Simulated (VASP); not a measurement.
Method: modified Becke-Johnson potential (mBJ), VASP's PBE PAW potentials (set 64) (plane waves; VASP).

VASP ran on this input.

POSCAR:
```
SnTe
6.0905710
  0.0000000000   0.4999999746   0.4999999746
  0.4999999746   0.0000000000   0.4999999746
  0.4999999746   0.4999999746   0.0000000000
Sn Te
1 1
Direct
  0.0000000000   0.0000000000   0.0000000000
  0.5000000000   0.5000000000   0.5000000000
```

**INCAR**
```
! general
SYSTEM =SnTe
PREC   =Accurate
ENCUT  =400
LREAL  =.FALSE.
LASPH  =.TRUE.

! electronic loop
EDIFF  =1E-6
NELM   =200
ALGO   =Normal
LMAXMIX=4
LMIXTAU=.TRUE.

! smearing
ISMEAR =0
SIGMA  =0.05

! functional
METAGGA=MBJ

! ions
ISIF   =0

! output
LWAVE  =.FALSE.
LCHARG =.FALSE.
```

### KPOINTS
```
Automatic mesh
0
Gamma
8 8 8
0 0 0
```

**KPOINTS_OPT**
```
k-points along high-symmetry lines
16
Line-mode
Reciprocal
  0.000000   0.000000   0.000000 ! GAMMA
  0.500000   0.000000   0.500000 ! X

  0.500000   0.000000   0.500000 ! X
  0.625000   0.250000   0.625000 ! U

  0.375000   0.375000   0.750000 ! K
  0.000000   0.000000   0.000000 ! GAMMA

  0.000000   0.000000   0.000000 ! GAMMA
  0.500000   0.500000   0.500000 ! L

  0.500000   0.500000   0.500000 ! L
  0.500000   0.250000   0.750000 ! W

  0.500000   0.250000   0.750000 ! W
  0.500000   0.000000   0.500000 ! X
```

POTCAR, in this order: Sn_d Te (PBE.64 set). Program: vasp_std. Read from the step before: WAVECAR.

Output

File OSZICAR:
```
       N       E                     dE             d eps       ncg     rms          rms(c)
DAV:   1     0.617599413672E+03    0.61760E+03   -0.11411E+00  1218   0.114E+01    0.102E+00
DAV:   2     0.617660460172E+03    0.61046E-01   -0.56201E-01   818   0.673E+00    0.183E+00
DAV:   3     0.617718316124E+03    0.57856E-01   -0.29612E-02   942   0.169E+00    0.143E+00
DAV:   4     0.617888418213E+03    0.17010E+00   -0.27513E-02   894   0.214E+00    0.587E-01
DAV:   5     0.617977936179E+03    0.89518E-01   -0.54236E-03   812   0.637E-01    0.182E-01
DAV:   6     0.618006548736E+03    0.28613E-01   -0.84634E-03   824   0.631E-01    0.112E-01
DAV:   7     0.618011447572E+03    0.48988E-02   -0.29746E-03   818   0.570E-01    0.393E-02
DAV:   8     0.618003920986E+03   -0.75266E-02   -0.12914E-03   824   0.295E-01    0.595E-02
DAV:   9     0.618013214241E+03    0.92933E-02   -0.32341E-04   812   0.153E-01    0.277E-02
DAV:  10     0.618014324114E+03    0.11099E-02   -0.52582E-05   890   0.644E-02    0.212E-02
DAV:  11     0.618016455387E+03    0.21313E-02   -0.12415E-05   836   0.222E-02    0.945E-03
DAV:  12     0.618014547663E+03   -0.19077E-02   -0.81233E-06   914   0.342E-02    0.481E-03
DAV:  13     0.618015058592E+03    0.51093E-03   -0.25088E-06   814   0.200E-02    0.122E-03
DAV:  14     0.618014999109E+03   -0.59483E-04   -0.29499E-07   448   0.402E-03    0.857E-04
DAV:  15     0.618014961289E+03   -0.37820E-04   -0.27683E-07   466   0.563E-03    0.487E-04
DAV:  16     0.618014921585E+03   -0.39704E-04   -0.35978E-08   424   0.158E-03    0.152E-04
DAV:  17     0.618014930580E+03    0.89950E-05   -0.11734E-08   424   0.119E-03    0.122E-04
DAV:  18     0.618014921212E+03   -0.93683E-05   -0.23979E-09   418   0.481E-04    0.892E-05
DAV:  19     0.618014918551E+03   -0.26608E-05   -0.25159E-09   424   0.350E-04    0.905E-05
DAV:  20     0.618014907228E+03   -0.11324E-04   -0.71191E-10   412   0.301E-04    0.604E-05
DAV:  21     0.618014903174E+03   -0.40534E-05   -0.29153E-10   424   0.133E-04    0.525E-05
DAV:  22     0.618014903222E+03    0.47751E-07   -0.17103E-10   424   0.855E-05
   1 F= 0.61801490E+03 E0= 0.61801517E+03  d E =-.531381E-03
       N       E                     dE             ncg
       N       E                     dE             ncg
       N       E                     dE             ncg
       N       E                     dE             ncg
```

File OUTCAR:
```
------------------------ aborting loop because EDIFF is reached ----------------------------------------
  volume of cell :       56.48
      direct lattice vectors                 reciprocal lattice vectors
     0.000000000  3.045285345  3.045285345    -0.164188226  0.164188226  0.164188226
     3.045285345  0.000000000  3.045285345     0.164188226 -0.164188226  0.164188226
     3.045285345  3.045285345  0.000000000     0.164188226  0.164188226 -0.164188226
 POSITION                                       TOTAL-FORCE (eV/Angst)
 -----------------------------------------------------------------------------------
      0.00000      0.00000      0.00000        -0.000000     -0.000000      0.000000
      3.04529      3.04529      3.04529         0.000000      0.000000      0.000000
 -----------------------------------------------------------------------------------
    total drift:                               -0.000000      0.000000      0.000000
  FREE ENERGIE OF THE ION-ELECTRON SYSTEM (eV)
  ---------------------------------------------------
  free  energy   TOTEN  =       618.0149032219 eV

  energy  without entropy=      618.0154346030  energy(sigma->0) =      618.01516891

     CMBJ =    1.0000

     CMBJA=   -0.0120

     CMBJB=    1.0230

     CMBJE=    0.5000

    CMBJ =    1.1910
```
(Selected blocks of OUTCAR.)

File OUTCAR:
```
 val. band max:        8.5567186915   @ k =   0.5000   0.0000   0.0000

 cond. band min:       8.5910384422   @ k =   0.5000   0.0000   0.0000


 Fermi energy:         8.5642518583

 k-point     1 :       0.0000    0.0000    0.0000
  band No.  band energies     occupation
      1     -14.3947      2.00000
      2     -14.3947      2.00000
      3     -14.3437      2.00000
      4     -14.3437      2.00000
      5     -14.3435      2.00000
      6      -5.3017      2.00000
      7       4.3144      2.00000
      8       5.7123      2.00000
      9       5.7123      2.00000
     10       5.7125      2.00000
     11      12.0808      0.00000
     12      12.0808      0.00000
     13      12.0842      0.00000
     14      12.9143      0.00000

 k-point     2 :       0.1250    0.0000    0.0000
  band No.  band energies     occupation
      1     -14.3956      2.00000
      2     -14.3956      2.00000
      3     -14.3434      2.00000
      4     -14.3426      2.00000
      5     -14.3424      2.00000
      6      -5.1514      2.00000
      7       3.1332      2.00000
      8       5.7378      2.00000
      9       5.7378      2.00000
     10       6.6512      2.00000
     11      11.1995      0.00000
     12      11.2026      0.00000
     13      11.3523      0.00000
     14      13.0245      0.00000

 k-point     3 :       0.2500    0.0000    0.0000
  band No.  band energies     occupation
      1     -14.3979      2.00000
      2     -14.3979      2.00000
      3     -14.3427      2.00000
      4     -14.3398      2.00000
      5     -14.3396      2.00000
      6      -4.7238      2.00000
      7       1.4836      2.00000
      8       5.8284      2.00000
      9       5.8287      2.00000
     10       7.5948      2.00000
     11       9.9252      0.00000
     12       9.9284      0.00000
     13      10.2635      0.00000
     14      13.6175      0.00000

 k-point     4 :       0.3750    0.0000    0.0000
  band No.  band energies     occupation
...
```

mBJ is a potential without an energy functional, so only the levels count. Unless said otherwise, spin-orbit coupling is left out, though it shifts the bands of the heavy elements here.

The compound is SnTe in the rock salt structure, which distorts at low temperature. This cell is one point of a volume scan, at 0.91 of the reference volume.
